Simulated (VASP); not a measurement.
VASP runs on MoS$_{2}$ (space group P6_3/mmc) share one base input (PBE GGA, plane waves, VASP's PBE PAW potentials (set 64)) and change the settings named in each case.

### INCAR
```
ISMEAR = 0
ISIF = 2   ! forces and stress, cell fixed
LASPH = .TRUE.   ! aspherical one-centre terms
LWAVE = .FALSE.
SYSTEM = MoS2
ENCUT = 300
LREAL = .FALSE.   ! projection in real space or not
PREC = Accurate
GGA = PE   ! PBE
LMAXMIX = 4   ! l cut-off of mixed one-centre charges
SIGMA = 0.01   ! width (eV)
NELM = 100   ! most electronic steps
EDIFF = 1E-6
LCHARG = .FALSE.
ALGO = Normal
```

POSCAR:
```
MoS2
3.2102760
  1.0000000000   0.0000000000   0.0000000000
 -0.5000000000   0.8660255380   0.0000000000
  0.0000000000   0.0000000000   4.1370838520
Mo S
2 4
Cartesian
  0.0000000000   0.0000000000   1.0342709630
  0.0000000000   0.0000000000   3.1028128890
 -0.0000005000   0.5773506473   1.5213712157
  0.5000005000   0.2886748907   2.6157126363
  0.5000005000   0.2886748907   3.5899131417
 -0.0000005000   0.5773506473   0.5471707103
```

### KPOINTS
```
Automatic
0
Gamma
  6 6 2
0 0 0
```

POTCAR, in this order: Mo_sv S (PBE.64 set). Program: vasp_std.

The input is changed, and against the base run the energy per atom (σ→0) decreases by 0.005 eV/atom; the pressure drops by 0.16 GPa; the largest force rises by 0.166 eV/Å; the band gap rises by 0.04 eV. What was changed between the two runs?
(A) GGA_COMPAT = .FALSE., LNONCOLLINEAR = .TRUE., LSORBIT = .TRUE., MAGMOM = 0.0 0.0 0.0 0.0 0.0 0.0 0.0 0.0 0.0 0.0 0.0 0.0 0.0 0.0 0.0 0.0 0.0 0.0, program vasp_ncl
(B) KPOINTS 3×3×1 Γ-centred mesh
(C) LDAU = .TRUE., LDAUJ = 0 0, LDAUL = 2 -1, LDAUTYPE = 2, LDAUU = 5.0 0
(D) GGA removed, POTCAR Mo_sv S (LDA.64 set)

B, KPOINTS 3×3×1 Γ-centred mesh

At this cut-off the stress carries a Pulay error, which pulls relaxed volumes low. Gaps are read on the run's mesh, which can miss a band edge.

The structure comes from a computed database's MoS2 entry; how it stands against other phases isn't given here. The cell was not relaxed at this level, forces remain on its atoms, and it may have been scaled.
